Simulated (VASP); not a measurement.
Data:

```
MnAs
1.0
    1.82314    -3.15777     0.00000
    1.82314     3.15777     0.00000
    0.00000     0.00000     5.49657
Mn As
2 2
Cartesian
  0.00000   0.00000   2.74828
  0.00000   0.00000   5.49657
  1.82314   1.05259   1.37414
  1.82314  -1.05259   4.12243
```
Starting moments (μB, in the order of the record's atoms Mn Mn As As): 2.9 2.9 -0.1 -0.1.

The numbers are results of PBE GGA, VASP's PBE PAW potentials (set 64) (plane waves; VASP 6.6.1), not measurements. Run with 400 eV cut-off, Gaussian smearing of 0.050 eV, potentials Mn_pv As.

Q: Give the spin-up energies of bands 11 to 24 at the high-symmetry points, in eV from the Fermi level.

A: 
```
band      Γ      M      K      A      L      H
----  -----  -----  -----  -----  -----  -----
11    -4.32  -4.21  -5.18  -3.58  -3.61  -4.89
12    -3.46  -4.05  -3.90  -3.58  -3.61  -4.89
13    -2.88  -3.56  -3.90  -3.58  -3.48  -3.58
14    -2.88  -3.53  -2.76  -3.58  -3.48  -3.58
15    -2.60  -2.25  -2.53  -2.41  -2.37  -2.40
16    -2.60  -2.22  -2.08  -2.41  -2.37  -2.40
17    -1.55  -2.00  -2.08  -2.41  -2.09  -2.00
18    -1.55  -1.96  -1.77  -2.41  -2.09  -2.00
19    -0.02  -1.88  -1.77  -0.74  -1.74  -1.27
20     0.63  -1.60  -1.43  -0.74  -1.74  -1.27
21     0.63  -1.39  -0.27   2.36   0.68  -1.25
22     1.82  -0.12  -0.27   2.36   0.68  -1.25
23     3.25   1.50   0.65   2.36   1.75   3.20
24     3.25   3.63   0.65   2.36   1.75   3.20
```

Q: Give the spin-down energies of bands 11 to 24 at the high-symmetry points, in eV from the Fermi level.

A: 
```csv
band,Γ,M,K,A,L,H
11,-3.17,-3.46,-4.58,-2.25,-2.63,-4.61
12,-1.42,-3.35,-3.18,-2.25,-2.63,-4.61
13,-0.40,-2.99,-3.18,-2.25,-2.45,-2.35
14,-0.40,-2.20,-2.70,-2.25,-2.45,-2.35
15,-0.17,-1.62,-0.28,0.22,-0.22,0.32
16,-0.17,0.55,0.54,0.22,-0.22,0.32
17,0.60,0.62,0.54,0.22,0.82,0.41
18,0.60,0.68,0.96,0.22,0.82,0.41
19,1.22,0.69,0.96,0.77,0.96,1.10
20,1.22,1.33,0.97,0.77,0.96,1.10
21,1.68,1.34,1.75,3.35,2.12,1.43
22,2.65,2.04,1.75,3.35,2.12,1.43
23,3.96,3.46,2.49,3.35,3.21,4.27
24,4.56,4.73,2.49,3.35,3.21,4.27
```

It has no gap at this level: it comes out as a metal or semimetal.

The compound is MnAs in the NiAs type structure. It was relaxed first, which changed the volume by -7 %.
